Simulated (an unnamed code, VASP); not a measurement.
# Cross-check of SbP between VASP and the unnamed code, part 2 of 2

One calculation is typed for both programs; each brings its own data sets. How far apart do they land? The cell is generated by rule, not measured, and may not be a known phase. The cell is taken from a series of runs on this material, whose earlier steps may have relaxed, scaled, displaced or heated it; both programs get it as it stands.

VASP 6.6.1 and the unnamed code.

So far. Step 5 (VASP: single point, LDA, pair 2): The run ends at a pressure of 0.39 GPa, with forces up to 0.15 eV/Å. Step 6 (unnamed code: single point, LDA, pair 2): The run ends at a pressure of 0.27 GPa, with forces up to 0.17 eV/Å.

The structure was built from a prototype and need not be the compound's stable phase.

**7. Differences**

What differs besides the data sets and the points named for the pairs above, as far as they apply: the data sets hold 40 valence electrons in the unnamed code (on its default PAW (the set named soft_2) files) and 20 in VASP. Total energies have different zeros and are not compared.

Both answers:

```
      quantity  unnamed  VASP  difference
pressure (GPa)    0.27  0.39       -0.12
```

Forces (eV/Å; atoms numbered as in POSCAR):

```
atom       unnamed x, y, z          VASP x, y, z
 Sb1  0.000, 0.000, -0.170  0.000, 0.000, -0.155
 Sb2  0.000, 0.000, -0.170  0.000, 0.000, -0.155
  P3   0.000, 0.000, 0.170   0.000, 0.000, 0.155
  P4   0.000, 0.000, 0.170   0.000, 0.000, 0.155
```

The forces differ by 8.7 meV/Å r.m.s., which is 9.8 % of the r.m.s. force of 0.089 eV/Å (both taken over all components).

**8. VASP: single point, LDA, pair 3**

A single point takes one fixed geometry, so differences don't come from the geometry; what else differs is listed under the comparison.

INCAR reads:

```
SYSTEM = SbP
PREC = Accurate
ENCUT = 500
EDIFF = 1E-06
NELM = 120
ISMEAR = 1
SIGMA = 0.15
LREAL = .FALSE.
ALGO = Normal
GGA = PW92
NBANDS = 16
LORBIT = 11
LWAVE = .FALSE.
LCHARG = .FALSE.
ISIF = 2
LASPH = .TRUE.
GGA_COMPAT = .FALSE.
KPAR = 2
```

POSCAR reads:

```
SbP
1.0
    4.6517605951     -0.0000030644      0.0000000000
   -2.3258776437      4.0285443799      0.0000000000
    0.0000000000      0.0000000000      5.5486638842
Sb P
2 2
Direct
    0.3333333334      0.6666666668      0.2435815681
    0.6666666668      0.3333333334      0.7435815681
    0.6666666668      0.3333333334      0.2752312994
    0.3333333334      0.6666666668      0.7752312994
```

KPOINTS reads:

```
Automatic mesh
0
Gamma
10 10 6
0 0 0
```

PAW data sets: Sb and P (LDA family, release 64).

The run is started by

```console
> mpirun -np 2 vasp_std
```

Numbers of over 12 decimals in the logs are rounded to 6 here.

Output:

```text
[... set-up lines as in an earlier step ...]
 entering main loop
       N       E                     dE             d eps       ncg     rms          rms(c)
DAV:   1     0.922854748753E+02    0.92285E+02   -0.72119E+03  1792   0.984E+02
DAV:   2    -0.137211427308E+02   -0.10601E+03   -0.10257E+03  2336   0.170E+02
DAV:   3    -0.208036531200E+02   -0.70825E+01   -0.70061E+01  2512   0.489E+01
DAV:   4    -0.208904436932E+02   -0.86791E-01   -0.86763E-01  2064   0.648E+00
[...]
DAV:  11    -0.204673206768E+02   -0.11127E-04   -0.59201E-05  2280   0.380E-02    0.130E-02
DAV:  12    -0.204673168231E+02    0.38536E-05   -0.12034E-05  2096   0.187E-02    0.912E-03
DAV:  13    -0.204673168306E+02   -0.75189E-08   -0.15538E-06  1272   0.675E-03
   1 F= -.20467317E+02 E0= -.20467120E+02  d E =-.590454E-03
```

OUTCAR, selected parts (step 8):

```text
  Total        0.3867141      0.3867141      1.0792221      0.0000000      0.0000000      0.0000000
  in kB        5.9586349      5.9586349     16.6290581      0.0000000      0.0000000      0.0000000
  external PRESSURE =       9.5154426 kB  Pullay stress =       0.0000000 kB

 POSITION                                       TOTAL-FORCE (eV/Angst)
 -----------------------------------------------------------------------------------
      0.00000      2.68570      1.35155         0.000000      0.000000     -0.070802
      2.32588      1.34285      4.12588        -0.000000     -0.000000     -0.070802
      2.32588      1.34285      1.52717        -0.000000     -0.000000      0.070802
      0.00000      2.68570      4.30150         0.000000      0.000000      0.070802
 -----------------------------------------------------------------------------------
    total drift:                               -0.000000     -0.000000      0.000149

  FREE ENERGIE OF THE ION-ELECTRON SYSTEM (eV)
  ---------------------------------------------------
  free  energy   TOTEN  =       -20.4673168306 eV

  energy  without entropy=      -20.4667263763  energy(sigma->0) =      -20.46712001

[... 2 parts as in an earlier step ...]

[... 1 further part left out ...]
[key lines of the parts left out:]
E-fermi :   6.3325
```

The run ends at a pressure of 0.95 GPa, with forces up to 0.071 eV/Å.

**9. The unnamed code: single point, LDA, pair 3**

The same cell, functional (in two slightly different forms), mesh and smearing now go to the unnamed code, which takes its cutoff from its data sets.

The cell is taken from a series of runs on this material, whose earlier steps may have relaxed, scaled, displaced or heated it; both programs get it as it stands.

input.yaml reads:

```yaml
crystal:
  lattice:
    - [4.6517605951, -3.0644e-06, 0.0]
    - [-2.3258776437, 4.0285443799, 0.0]
    - [0.0, 0.0, 5.5486638842]
  atoms:
    - { symbol: Sb, position: [0.3333333333, 0.6666666667, 0.2435815681] }
    - { symbol: Sb, position: [0.6666666667, 0.3333333333, 0.7435815681] }
    - { symbol: P, position: [0.6666666667, 0.3333333333, 0.2752312994] }
    - { symbol: P, position: [0.3333333333, 0.6666666667, 0.7752312994] }
kpoints:
  mp_grid: { grid: [10, 10, 6] }
hamiltonian:
  xc: lda
scf:
  occupations: { method: methfessel_paxton, width: 0.15 }
output:
  forces: true
  stress: true
  eigenvalues: true
  write_density: true
  write_potential: true
  elf: true
  volumetric_format: npy
```

The run is started by

```console
> dft run input.yaml --threads 4 --pin off --max-ram 7168MiB --backend cpu --events-out ev --progress --plain --runs-dir out
```

Output:

```text
[...]
Crystal: 4 atoms, lattice volume = 103.981 Å³
Basis set: ecut = 420 eV, 2029 PW (Γ)
Bands: 24, of which v1, the nominal top of the filled ones, is band 20 counted from 1 (19 counted from 0)
Symmetry: 12 space group operations
[...]
k-points: 56 of 600 (time reversal used)
[...]
P = ⅓ Tr σ = 0.8040 GPa (8.040 kbar)
--- Band table (eV; the first three rows and the last of 56) ---
  k-point 0: bands = [... 16 lower, 4.0448, 5.7666, 6.0144, 6.0144, 7.8669, 7.8669, 10.5987, 10.5987]
  k-point 1: bands = [... 16 lower, 3.7727, 5.7802, 5.7802, 6.7544, 7.9680, 7.9680, 10.2579, 10.2579]
  k-point 2: bands = [... 16 lower, 4.1533, 5.2277, 5.2277, 7.8936, 8.2947, 8.2947, 9.4191, 9.5491]
  k-point 55: bands = [... 16 lower, 6.6017, 6.6017, 8.3120, 8.3120, 8.7152, 8.7152, 9.5484, 9.5484]
[key lines of the parts left out:]
SCF converged after 7 iterations
Free energy (F): -14122.373125 eV
Fermi energy:    8.190813 eV
```

The job ended after 8.1 s (4 threads of Arm Neoverse N1, shared host).

The run ends at a pressure of 0.80 GPa, with forces up to 0.097 eV/Å.

**10. Side by side**

What differs besides the data sets and the points named for the pairs above, as far as they apply: the data sets hold 40 valence electrons in the unnamed code (on its default PAW (the set named soft_2) files) and 20 in VASP. Total energies have different zeros and are not compared.

The two programs side by side:

```
      quantity  unnamed  VASP  difference
pressure (GPa)    0.80  0.95       -0.15
```

Forces (eV/Å; atoms numbered as in POSCAR):

```
atom       unnamed x, y, z          VASP x, y, z
 Sb1  0.000, 0.000, -0.097  0.000, 0.000, -0.071
 Sb2  0.000, 0.000, -0.097  0.000, 0.000, -0.071
  P3   0.000, 0.000, 0.097   0.000, 0.000, 0.071
  P4   0.000, 0.000, 0.097   0.000, 0.000, 0.071
```

The forces differ by 15 meV/Å r.m.s., which is 37.3 % of the r.m.s. force of 0.041 eV/Å (both taken over all components).

**11. Further runs**

Further runs change the set-up of one program: the unnamed code's method, potentials or start, or VASP's data sets, cutoff or form of LDA. The table gives the unnamed code less VASP for each quantity, since a change that brings one quantity closer may part another.

```
                                  run  r.m.s. force difference (meV/Å)  pressure (GPa)
                             as above                               15           -0.15
VASP with the data sets Sb_d_GW and P                              2.3           0.038
```

**12. What came out**

| Property | Result |
| --- | --- |
| r.m.s. force difference (single point, LDA, pair 1) | 4.5 meV/Å |
| r.m.s. force difference (single point, LDA, pair 2) | 8.7 meV/Å |
| r.m.s. force difference (single point, LDA, pair 3) | 15 meV/Å |

The r.m.s. force difference is 15 meV/Å (single point, LDA, pair 3), beyond the 12 meV/Å picked in this series as the mark of a large difference. The data sets hold unlike numbers of valence electrons (40 in the unnamed code and 20 in VASP), so part of the differences may come from the potentials. Single point, LDA, pair 3, VASP with the data sets Sb_d_GW and P: r.m.s. force difference goes from 15 to 2.3 meV/Å; the difference in pressure goes from -0.15 to 0.038 GPa. 5 further pairs of this series are not shown here. How closely two codes agree says nothing of how well the functional describes the real material.

[Lines on the potential files, build, host, timing and source positions are cut from VASP's logs without a mark.]

[Logs are printed without paths, hosts, clocks, repeated set-up lines and the standing remarks that a program may print on its own settings, such as how far it seeks lower states.]

[Hosts, paths, dates, database ids (printed as entryN), source tags and the programs' standing remarks are cut or masked in the printed files.]

[VASP runs that did not converge can be left out without a line of their own.]
